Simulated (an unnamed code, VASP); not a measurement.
## Ta2NF2: VASP beside the unnamed code

One calculation is typed for both programs; each brings its own data sets. How far apart do they land? Of the first pair: The structure shown is the start of the unnamed-code relaxation below; VASP solves that cell, so the two are compared at the walk's first step.

Program: the unnamed code. Level of theory: plane waves, with VASP 6.6.1 beside it; PBE. Results are calculated unless marked as measured.

## 1. Starting point

The cell holds 5 atoms: 1 N, 2 Ta and 2 F. Its edges and angles: a = 3.100 Å, b = 3.100 Å, c = 33.200 Å, α = 90.0°, β = 90.0°, γ = 120.0°. Vacuum lies along c. The height across the vacuum is the one that the program set for its solve, not the one typed.

## 2. The unnamed code: relaxation, PBE

The unnamed code runs on its default PAW (the set named soft_2) files.

The two programs are compared at the cell with which this relaxation starts, whose forces are those of its first step.

File input.yaml:

```yaml
crystal:
  lattice:
    - [3.1, 0.0, 0.0]
    - [-1.55, 2.68468, 0.0]
    - [0.0, 0.0, 20.0]
  atoms:
    - { symbol: "N", position: [0.0, 0.0, 0.5] }
    - { symbol: Ta, position: [0.333333, 0.666667, 0.56] }
    - { symbol: Ta, position: [0.666667, 0.333333, 0.44] }
    - { symbol: F, position: [0.666667, 0.333333, 0.6175] }
    - { symbol: F, position: [0.333333, 0.666667, 0.3825] }
  periodic: [true, true, false]
kpoints:
  mp_grid: { grid: [9, 9, 1] }
hamiltonian:
  xc: pbe
scf:
  occupations: { method: gaussian, width: 0.1 }
output:
  forces: true
  stress: true
  eigenvalues: true
relax:
  adjacent_minimum: "off"
  f_tol: 0.05
  max_steps: 80
  cell: { stress_2d_tol: 0.02 }
```

Started as:

```
dft run input.yaml --threads 8 --pin off --max-ram 14336MiB --backend cpu --events-out ev --progress --plain --runs-dir out
```

Numbers of over 12 decimals in the logs are rounded to 6 here.

Log:

```text
Warning: crystal.periodic: the lattice vector that does not repeat stood 0.000° off the slab's normal, 20.000 Å along it as the deck builds it. The run solves the slab on a vector along the normal, 33.200 Å long, with every atom where it was (on the deck's vector they left 15.30 Å outside them, and the widest stretch free of ions among them is 1.20 Å). A fractional position that the run reports is one of the run's ce [...]
[...]
iter 1 solved again at ethr=5.19e-8 eV; its pass at ethr=3.10e-3 eV (dr2=2.33e-5 eV) is discarded
SCF iter   1: F=—  HF=-21867.243646 eV  |F-HF|=—  |Δ(HF+E_count)|=         —  Δρ=1.01e-4  dr2=1.71e-6  ethr=5.19e-8  ⟨swp⟩=8.1  Hψ=4338  notcnv=0
SCF iter   2: F=—  HF=-21867.244939 eV  |F-HF|=—  |Δ(HF+E_count)|=   1.29e-3  Δρ=2.70e-5  dr2=1.20e-6  ethr=3.79e-9  ⟨swp⟩=4.5  Hψ=839  notcnv=0
SCF iter   3: F=—  HF=-21867.244922 eV  |F-HF|=—  |Δ(HF+E_count)|=   1.67e-5  Δρ=9.14e-6  dr2=1.21e-7  ethr=2.67e-9  ⟨swp⟩=2.6  Hψ=555  notcnv=0
SCF iter   4: F=—  HF=-21867.244937 eV  |F-HF|=—  |Δ(HF+E_count)|=   1.46e-5  Δρ=1.32e-6  dr2=1.93e-9  ethr=2.69e-10  ⟨swp⟩=3.5  Hψ=708  notcnv=0
SCF iter   5: F=—  HF=-21867.244939 eV  |F-HF|=—  |Δ(HF+E_count)|=   1.73e-6  Δρ=3.00e-7  dr2=1.44e-10  ethr=4.30e-12  ⟨swp⟩=4.4  Hψ=873  notcnv=0
SCF iter   6: F=-21867.244939 eV  HF=-21867.244939 eV  |F-HF|=9.49e-9  |Δ(HF+E_count)|=   1.59e-7  Δρ=3.58e-8  dr2=1.89e-12  ethr=1.00e-12  ⟨swp⟩=15.2  Hψ=3074  notcnv=0
SCF 11 converged in 6 iterations: F = -21867.244939 eV  dr2 = 1.89e-12
relax step  11: F+E_penalty+E_count = -21867.24493884 eV  Δ(F+E_penalty+E_count) = -2.675e-3 eV  max|allowed force component| = 2.967e-3 eV/Å  Δτ_max = 0.0000 Å  P = +0.029 N/m  Ω = 315.037 Å³  fix = [c, alpha, beta]  reactions: c +0.000 N/m  stress off target by 2.87e-2 N/m on what of the cell is left free  SCF on the basis re-selected at this cell (its energy is not comparable with the rows above)  (6 SCF iters)
[...]
relax step  12: F+E_penalty+E_count = -21867.24487455 eV  Δ(F+E_penalty+E_count) = +6.429e-5 eV  max|allowed force component| = 2.396e-4 eV/Å  Δτ_max = 0.0005 Å  P = +0.002 N/m  Ω = 315.134 Å³  energy of the carried Pulay correction = -6.790e-5 eV  fix = [c, alpha, beta]  reactions: c +0.000 N/m  (5 SCF iters, dr2 threshold 9.53e-10 eV, accepted)
[...]
relax step  13: F+E_penalty+E_count = -21867.24493885 eV  Δ(F+E_penalty+E_count) = -6.430e-5 eV  max|allowed force component| = 2.487e-4 eV/Å  Δτ_max = 0.0000 Å  P = +0.002 N/m  Ω = 315.134 Å³  fix = [c, alpha, beta]  reactions: c +0.000 N/m  stress off target by 2.35e-3 N/m on what of the cell is left free  SCF on the basis re-selected at this cell (its energy is not comparable with the rows above)  (5 SCF iters)
basis re-selected at this cell: Δ(F+E_penalty+E_count) = -6.430e-5 eV, ΔP = +0.000 N/m vs the last step (what re-selecting the basis moved, of the pressure what is left beyond the Pulay correction that the steps carried, after the strain that the cell walked since its last selection, with what the two solves' SCF thresholds leave and, on support functions, any second-order correction that the steps lacked; it is no m [...]
SCF converged after 5 iterations
Free energy (F): -21867.244939 eV
Harris-Foulkes:  -21867.244939 eV  (|F-HF|=5.09e-11)
Internal energy: -21867.233704 eV  (E = F + TS)
E sigma→0 (E₀):  -21867.239321 eV
Entropy (-TS):   -0.011235 eV (-2.247 meV/atom)
Fermi energy:    -3.684930 eV
--- Per-component energies (eV) ---
  E_band       = -1159.476649
  E_kinetic    = 1281.670180
  E_local      = -128078.472501  (includes V_loc(G=0)·N_el)
  E_nonlocal   = 222.706717
  E_hartree    = 63241.293398
  E_xc         = -657.275374
  E_vxc        = -689.985372  (∫ρ·V_xc dr)
  E_paw        = -17322.182660  (= ΣΔE_a)
  E_vpaw       = -377.987012  (= ΣTr[D̂ρ^β])
  E_aug_tail   = 0.004560  (compensation charges beyond the density's cutoff)
  E_ewald      = 59445.021976
  E_smearing   = -0.011235  (= −TS)
  E_closure    = 0.000000  (closes the sum)
  Σ components = -21867.244939   (vs F -21867.244939, Δ=0.00e0)
--- Forces (eV/Å), atoms counted from 1 ---
  atom   1  N      0.00000000     0.00000000     0.00000000
  atom   2  Ta     0.00000000     0.00000000    -0.00024872
  atom   3  Ta    -0.00000000    -0.00000000     0.00024872
  atom   4  F     -0.00000000    -0.00000000     0.00008291
  atom   5  F      0.00000000     0.00000000    -0.00008291
  max |Σ_I F_I| component: 4.63e-18 eV/Å
--- 2D stress c σ (N/m, compression-positive) ---
        0.002347       0.000000       0.000000
        0.000000       0.002347       0.000000
        0.000000       0.000000       0.000000
  P = ½ c Tr σ = 0.0023 N/m
--- Band table (eV; the first three rows and the last of 12) ---
  k-point 0: bands = ["-73.0327", "-72.9037", "-40.0632", "-39.5725", "-39.5725", "-39.3254", "-39.3254", "-39.2062", "-29.7320", "-29.6768", "-21.3708", "-13.2570", "-12.2884", "-12.2884", "-11.3627", "-11.2038", "-11.2038", "-10.1579", "-10.1579", "-9.9731", "-6.0906", "-6.0906", "-4.3415", "-3.7752", "-2.3700", "-1.9810", "-1.9810", "-1.3820"]
  k-point 1: bands = ["-73.0273", "-72.9052", "-40.0546", "-39.6515", "-39.5971", "-39.3529", "-39.3205", "-39.1843", "-29.7104", "-29.6669", "-21.3123", "-13.0562", "-12.4028", "-12.1750", "-11.3868", "-11.2287", "-11.2127", "-10.3966", "-10.2520", "-9.9327", "-6.3399", "-5.8540", "-4.0574", "-3.2623", "-2.7080", "-2.5629", "-1.9967", "-1.2746"]
  k-point 2: bands = ["-73.0127", "-72.9100", "-40.0465", "-39.8151", "-39.6536", "-39.4045", "-39.3138", "-39.1652", "-29.6622", "-29.6428", "-21.1627", "-12.7654", "-12.3016", "-11.9112", "-11.6984", "-11.4814", "-11.2512", "-10.4365", "-10.4153", "-9.9533", "-6.7692", "-5.2203", "-4.0618", "-2.9279", "-2.4949", "-2.0424", "-1.8768", "-0.7705"]
  k-point 11: bands = ["-72.9494", "-72.9494", "-40.0159", "-39.9938", "-39.9938", "-39.4385", "-39.2582", "-39.2582", "-29.5791", "-29.5791", "-20.7905", "-12.1332", "-12.1332", "-11.9761", "-11.9470", "-11.3393", "-11.3393", "-10.6841", "-10.6841", "-10.0907", "-5.2803", "-5.2803", "-5.1997", "-1.6153", "-1.6153", "-1.2416", "-0.5141", "-0.5141"]
--- Relaxed structure (10 steps of the walk, 10 accepted, 3 SCFs on fresh bases) ---
  F+E_penalty+E_count = -21867.24493885 eV   max|allowed force component| = 2.487e-4 eV/Å   (the final SCF, on the basis selected at the relaxed cell)
  cell:  # Å, volume = 315.1342 Å³
    - [3.310651, 0.0, 0]
    - [-1.655325, 2.867108, 0]
    - [0, 0, 33.2]
  atoms:
    - { symbol: N, position: [0, 0, 0.301205] }
    - { symbol: Ta, position: [0.333333, 0.666667, 0.330901] }
    - { symbol: Ta, position: [0.666667, 0.333333, 0.271509] }
    - { symbol: F, position: [0.666667, 0.333333, 0.370859] }
    - { symbol: F, position: [0.333333, 0.666667, 0.231551] }
```

It took 18 s on 8 threads of Arm Neoverse V2, shared host; peak memory 0.82 GiB.

Reading the cycles: dr2 is the Hartree energy of the density residual (eV), the measure of convergence; HF is the Harris–Foulkes estimate of the energy, which meets the free energy F at convergence.

## 3. VASP: single point, PBE, start cell, pair 1

The same cell, functional, mesh and smearing now go to VASP, with its own data sets.

Lines of VASP's logs that name or quote its potential files are left out.

File INCAR:

```
SYSTEM = Ta2NF2
PREC = Accurate
ENCUT = 520
EDIFF = 1E-06
NELM = 120
ISMEAR = 0
SIGMA = 0.1
LREAL = .FALSE.
ALGO = Normal
GGA = PE
NBANDS = 26
LASPH = .TRUE.
LORBIT = 11
LWAVE = .FALSE.
LCHARG = .FALSE.
ISIF = 2
LDIPOL = .TRUE.
IDIPOL = 3
DIPOL = 0.5 0.5 0.301
LVHAR = .TRUE.
GGA_COMPAT = .FALSE.
NELMDL = -8
KPAR = 2
```

File POSCAR:

```
Ta2NF2
1.0
    3.1000010000      0.0000000000      0.0000000000
   -1.5500000000      2.6846790000      0.0000000000
    0.0000000000      0.0000000000     33.2000000000
N Ta F
1 2 2
Direct
    0.0000000000      0.0000000000      0.3012048193
    0.3333332258      0.6666666667      0.3373493976
    0.6666664516      0.3333333333      0.2650602410
    0.6666664516      0.3333333333      0.3719879518
    0.3333332258      0.6666666667      0.2304216867
```

File KPOINTS:

```
Automatic mesh
0
Gamma
9 9 1
0 0 0
```

PAW data sets: N, Ta_pv and F (PBE family, release 64).

Started as:

```
mpirun -np 2 vasp_std
```

Log:

```text
[banner, memory and clock lines left out]
running    2 mpi-ranks, on    1 nodes
 distrk:  each k-point on    1 cores,    2 groups
 distr:  one band on    1 cores,    1 groups

 POSCAR found type information on POSCAR N TaF
 POSCAR found :  3 types and       5 ions
 LDA part: xc-table for (Slater+PW92), standard interpolation
 POSCAR, INCAR and KPOINTS ok, starting setup
 FFT: planning ... GRIDC
 FFT: planning ... GRID_SOFT
 FFT: planning ... GRID
 WAVECAR not read
 entering main loop
       N       E                     dE             d eps       ncg     rms          rms(c)
DAV:   1     0.402208055379E+03    0.40221E+03   -0.20612E+04   760   0.125E+03
DAV:   2    -0.101308830522E+01   -0.40322E+03   -0.39672E+03   802   0.332E+02
DAV:   3    -0.460623205751E+02   -0.45049E+02   -0.44688E+02   792   0.112E+02
DAV:   4    -0.471690227996E+02   -0.11067E+01   -0.10869E+01   840   0.183E+01
DAV:   5    -0.471982077892E+02   -0.29185E-01   -0.26299E-01   808   0.243E+00
DAV:   6    -0.471996980460E+02   -0.14903E-02   -0.14607E-02   848   0.421E-01
DAV:   7    -0.471997641734E+02   -0.66127E-04   -0.66018E-04   816   0.780E-02
DAV:   8    -0.471997679920E+02   -0.38185E-05   -0.38117E-05   776   0.153E-02    0.331E+01
DAV:   9    -0.417546664923E+02    0.54451E+01   -0.38008E+01   814   0.374E+01    0.150E+01
DAV:  10    -0.416222346506E+02    0.13243E+00   -0.22119E+00   744   0.869E+00    0.707E+00
DAV:  11    -0.415743262148E+02    0.47908E-01   -0.23463E-01   808   0.305E+00    0.740E-01
DAV:  12    -0.415664299421E+02    0.78963E-02   -0.79667E-02   766   0.121E+00    0.273E-01
DAV:  13    -0.415651420752E+02    0.12879E-02   -0.11887E-02   824   0.584E-01    0.137E-01
DAV:  14    -0.415640706562E+02    0.10714E-02   -0.26568E-03   854   0.256E-01    0.491E-02
[...]
DAV:  18    -0.415650197167E+02   -0.13163E-03   -0.32194E-05   832   0.221E-02    0.599E-03
DAV:  19    -0.415651285725E+02   -0.10886E-03   -0.83249E-06   666   0.127E-02    0.346E-03
DAV:  20    -0.415651987442E+02   -0.70172E-04   -0.85686E-06   550   0.543E-03    0.157E-03
DAV:  21    -0.415652420903E+02   -0.43346E-04   -0.84037E-06   546   0.604E-03    0.105E-03
DAV:  22    -0.415652493340E+02   -0.72437E-05   -0.72517E-07   516   0.264E-03    0.545E-04
DAV:  23    -0.415652544219E+02   -0.50879E-05   -0.30995E-07   476   0.180E-03    0.328E-04
DAV:  24    -0.415652561989E+02   -0.17770E-05   -0.10041E-07   440   0.103E-03    0.116E-04
DAV:  25    -0.415652569576E+02   -0.75862E-06   -0.29960E-08   376   0.503E-04
   1 F= -.41565257E+02 E0= -.41554905E+02  d E =-.207038E-01
```

From OUTCAR (step 3):

```text
ion  position               nearest neighbor table
   1  0.000  0.000  0.301-   2 2.15   3 2.15   2 2.15   3 2.15   3 2.15   2 2.15
   2  0.333  0.667  0.337-   4 2.13   4 2.13   4 2.13   1 2.15   1 2.15   1 2.15   3 2.99   3 2.99
                             3 2.99
   3  0.667  0.333  0.265-   5 2.13   5 2.13   5 2.13   1 2.15   1 2.15   1 2.15   2 2.99   2 2.99
                             2 2.99
   4  0.667  0.333  0.372-   2 2.13   2 2.13   2 2.13
   5  0.333  0.667  0.230-   3 2.13   3 2.13   3 2.13

  LATTYP: Found a hexagonal cell.
 ALAT       =     3.1000010000
 C/A-ratio  =    10.7096739646

 Subroutine GETGRP returns: Found 12 space group operations
 (whereof  6 operations were pure point group operations)

The static configuration has the point symmetry C_3v.
 The point group associated with its full space group is D_3d.

 Found     12 irreducible k-points:

   k-points           NKPTS =     12   k-points in BZ     NKDIM =     12   number of bands    NBANDS=     26

   dimension x,y,z NGX =    24 NGY =   24 NGZ =  250
   dimension x,y,z NGXF=    48 NGYF=   48 NGZF=  500

   ENCUT  =  520.0 eV  38.22 Ry    6.18 a.u.   5.76  5.76 61.73*2*pi/ulx,y,z

   NELECT =      41.0000    total number of electrons

 k-points in reciprocal lattice and weights: Automatic mesh
   0.00000000  0.00000000  0.00000000       0.012
   0.11111111  0.00000000  0.00000000       0.074
   0.22222222 -0.00000000  0.00000000       0.074
   0.33333333  0.00000000  0.00000000       0.074
   0.44444444 -0.00000000  0.00000000       0.074
   0.11111111  0.11111111  0.00000000       0.074
   0.22222222  0.11111111  0.00000000       0.148
   0.33333333  0.11111111  0.00000000       0.148
   0.44444444  0.11111111  0.00000000       0.074
   0.22222222  0.22222222  0.00000000       0.074
   0.33333333  0.22222222  0.00000000       0.148
   0.33333333  0.33333333  0.00000000       0.025

 dipolmoment           0.000000      0.000000     -0.000005 electrons x Angstroem

 average (electrostatic) potential at core
       1 -71.8231       2 -45.0380       3 -45.0379       4 -84.6520       5 -84.6519

 E-fermi :  -0.2214

 k-point     1 :       0.0000    0.0000    0.0000
  band No.  band energies     occupation
    ...
     19      -2.1967      2.00000
     20      -2.1967      2.00000
     21      -1.9307      2.00000
     22      -0.6479      2.00000
     23      -0.3736      1.96855
     24       0.3187      0.00000
     25       0.3187      0.00000
     26       0.9179      0.00000

 k-point     2 :       0.1111    0.0000    0.0000
  band No.  band energies     occupation
    ...
     18      -6.9079      2.00000
     19      -2.6419      2.00000
     20      -1.8712      2.00000
     21      -1.7891      2.00000
     22      -0.3508      1.93264
     23      -0.1170      0.13959
     24       0.3613      0.00000
     25       0.5155      0.00000
     26       0.5241      0.00000

 k-point     3 :       0.2222   -0.0000    0.0000
  band No.  band energies     occupation
    ...
     18      -7.0901      2.00000
     19      -3.5202      2.00000
     20      -1.3056      2.00000
     21      -1.0115      2.00000
     22      -0.2157      0.93583
     23       0.2335      0.00000
     24       0.7199      0.00000
     25       1.0278      0.00000
     26       1.4066      0.00000

  Total        7.1917908      7.1917875      5.8135403      0.0000013      0.0000000      0.0000000
  in kB       41.7018522     41.7018330     33.7100179      0.0000078      0.0000000      0.0000000
  external PRESSURE =      39.0379010 kB  Pullay stress =       0.0000000 kB

  energy-cutoff  :      520.00
  volume of cell :      276.31
      direct lattice vectors                 reciprocal lattice vectors
     3.100001000  0.000000000  0.000000000     0.322580541  0.186241945  0.000000000
    -1.550000000  2.684679000  0.000000000     0.000000000  0.372484010  0.000000000
     0.000000000  0.000000000 33.200000000     0.000000000  0.000000000  0.030120482

 POSITION                                       TOTAL-FORCE (eV/Angst)
 -----------------------------------------------------------------------------------
      0.00000      0.00000     10.00000         0.000000     -0.000000     -0.000000
     -0.00000      1.78979     11.20000         0.000000     -0.000000     -3.744369
      1.55000      0.89489      8.80000        -0.000000     -0.000000      3.744369
      1.55000      0.89489     12.35000         0.000000     -0.000000      3.172938
     -0.00000      1.78979      7.65000        -0.000000      0.000000     -3.172938
 -----------------------------------------------------------------------------------
    total drift:                                0.001969      0.000000     -0.000380

  FREE ENERGIE OF THE ION-ELECTRON SYSTEM (eV)
  ---------------------------------------------------
  free  energy   TOTEN  =       -41.5652569576 eV

  energy  without entropy=      -41.5445531876  energy(sigma->0) =      -41.55490507

 vacuum level on the upper side and lower side of the slab         2.187         2.187

 total charge
# of ion       s       p       d       tot
------------------------------------------
    1        1.231   2.552   0.000   3.783
    2        0.259   6.183   2.541   8.983
    3        0.259   6.183   2.541   8.983
    4        1.746   4.385   0.000   6.131
    5        1.746   4.385   0.000   6.131
--------------------------------------------------
tot          5.241  23.687   5.081  34.010

[... 3 further parts left out ...]
```

The run ends at a pressure of 3.90 GPa, with forces up to 3.7 eV/Å.

## 4. Comparison

Known differences besides the potentials themselves: the unnamed code cuts the interaction across the vacuum, VASP repeats the sheet with a dipole correction (LDIPOL); the data sets hold 45 valence electrons in the unnamed code (on its default PAW (the set named soft_2) files) and 41 in VASP; the unnamed code takes its cutoff from its data sets, VASP runs at 520 eV. Total energies have different zeros and are not compared.

Forces (eV/Å; atoms numbered as in POSCAR):

```
atom       unnamed x, y, z          VASP x, y, z
  N1   0.000, 0.000, 0.000   0.000, 0.000, 0.000
 Ta2  0.000, 0.000, -3.760  0.000, 0.000, -3.744
 Ta3   0.000, 0.000, 3.760   0.000, 0.000, 3.744
  F4   0.000, 0.000, 3.126   0.000, 0.000, 3.173
  F5  0.000, 0.000, -3.126  0.000, 0.000, -3.173
```

The forces differ by 18 meV/Å r.m.s., which is 1.0 % of the r.m.s. force of 1.792 eV/Å (both taken over all components). Where the cell holds vacuum, a pressure given here is an average over it and none of the material.

## 5. The unnamed code: relaxation, PBE

This run makes the geometry at which the two programs are then compared.

The structure compared here is the end of the unnamed-code relaxation.

This is the run of step 2 again, met here at its other cell.

## 6. VASP: single point, PBE, relaxed cell, pair 2

The same cell, functional, mesh and smearing now go to VASP, with its own data sets.

INCAR is that of step 3.

File POSCAR:

```
Ta2NF2
1.0
    3.3106508403      0.0000000000      0.0000000000
   -1.6553254202      2.8671077308      0.0000000000
    0.0000000000      0.0000000000     33.2000000000
N Ta F
1 2 2
Direct
    0.0000000000      0.0000000000      0.3012048193
    0.3333333333      0.6666666667      0.3309005051
    0.6666666667      0.3333333333      0.2715091335
    0.6666666667      0.3333333333      0.3708589788
    0.3333333333      0.6666666667      0.2315506598
```

KPOINTS is that of step 3.

Started as:

```
mpirun -np 2 vasp_std
```

Log:

```text
[... set-up lines as in an earlier step ...]
 entering main loop
       N       E                     dE             d eps       ncg     rms          rms(c)
DAV:   1     0.369881143925E+03    0.36988E+03   -0.20184E+04   784   0.123E+03
DAV:   2    -0.309668496286E+01   -0.37298E+03   -0.36615E+03   822   0.311E+02
DAV:   3    -0.474540820650E+02   -0.44357E+02   -0.43872E+02   808   0.106E+02
DAV:   4    -0.485982133024E+02   -0.11441E+01   -0.11289E+01   822   0.176E+01
[...]
DAV:  23    -0.431827540092E+02   -0.71133E-05   -0.32285E-07   480   0.171E-03    0.263E-04
DAV:  24    -0.431827566393E+02   -0.26301E-05   -0.12270E-07   476   0.126E-03    0.251E-04
DAV:  25    -0.431827575048E+02   -0.86551E-06   -0.31199E-08   452   0.571E-04
   1 F= -.43182758E+02 E0= -.43177048E+02  d E =-.114182E-01
```

Hardware: 2 MPI ranks of Intel Xeon Platinum 8488C (Sapphire Rapids), shared host.

OUTCAR, selected parts (step 6):

```text
  Total        0.1832838      0.1832838      0.0557845     -0.0000000      0.0000000      0.0000000
  in kB        0.9318354      0.9318354      0.2836145     -0.0000000      0.0000000      0.0000000
  external PRESSURE =       0.7157618 kB  Pullay stress =       0.0000000 kB

 POSITION                                       TOTAL-FORCE (eV/Angst)
 -----------------------------------------------------------------------------------
      0.00000      0.00000     10.00000        -0.000000     -0.000000      0.000000
     -0.00000      1.91141     10.98590        -0.000000      0.000000      0.040132
      1.65533      0.95570      9.01410        -0.000000     -0.000000     -0.040132
      1.65533      0.95570     12.31252         0.000000     -0.000000      0.020079
     -0.00000      1.91141      7.68748        -0.000000      0.000000     -0.020079
 -----------------------------------------------------------------------------------
    total drift:                               -0.000000      0.000000      0.000154

  FREE ENERGIE OF THE ION-ELECTRON SYSTEM (eV)
  ---------------------------------------------------
  free  energy   TOTEN  =       -43.1827575048 eV

  energy  without entropy=      -43.1713392930  energy(sigma->0) =      -43.17704840

[... 1 part as in an earlier step ...]

[... 2 further parts left out ...]
[key lines of the parts left out:]
E-fermi :  -1.7107
```

The run ends at a pressure of 0.07 GPa, with forces up to 0.040 eV/Å.

(Part 1 of 2 ends here.)

[Lines on the potential files, build, host, timing and source positions are cut from VASP's logs without a mark.]

[Logs are printed without paths, hosts, clocks, repeated set-up lines and the standing remarks that a program may print on its own settings, such as how far it seeks lower states.]

[Hosts, paths, dates, database ids (printed as entryN), source tags and the programs' standing remarks are cut or masked in the printed files.]

[VASP runs that did not converge can be left out without a line of their own.]
